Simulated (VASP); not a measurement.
The cell holds one CdSe (wurtzite) (1 1 -2 0) slab, with vacuum along c, ions free to move until forces fall under 0.03 eV/Å, no reconstruction beyond this cell, dipole correction on. Ionisation potential and electron affinity count from the cell's own band edges, surface states included.

Given:

```
CELL_PARAMETERS angstrom
      7.61225     0.00000     0.00000
      0.00000     7.15477     0.00000
      0.00000     0.00000    26.31851
ATOMIC_POSITIONS crystal
  Cd 0.11395 0.03191 0.35289
  Cd 0.88605 0.53191 0.35289
  Cd 0.67230 0.98617 0.41413
  Cd 0.32770 0.48617 0.41413
  Cd 0.16919 0.99141 0.50000
  Cd 0.83081 0.49141 0.50000
  Cd 0.67230 0.98617 0.58587
  Cd 0.32770 0.48617 0.58587
  Cd 0.11395 0.03191 0.64711
  Cd 0.88605 0.53191 0.64711
  Se 0.18175 0.37578 0.32742
  Se 0.81825 0.87578 0.32742
  Se 0.66560 0.36606 0.41673
  Se 0.33440 0.86606 0.41673
  Se 0.16709 0.36874 0.50000
  Se 0.83291 0.86874 0.50000
  Se 0.66560 0.36606 0.58327
  Se 0.33440 0.86606 0.58327
  Se 0.18175 0.37578 0.67258
  Se 0.81825 0.87578 0.67258
```

Computed with PBE GGA, VASP's PBE PAW potentials (set 64) (plane waves; VASP 6.6.1). Numerical set-up: 400 eV cut-off, 3×3×1 Γ-centred mesh, Gaussian smearing of 0.050 eV, potentials Cd Se.

```json
{
  "surface_energy": "0.24 J/m^2",
  "ionisation_potential": "5.77 eV",
  "electron_affinity": "4.43 eV",
  "band gap (on the k-mesh)": "1.35 eV"
}
```

The cell is a thin slab with vacuum, built from CdSe (wurtzite): (110) face.
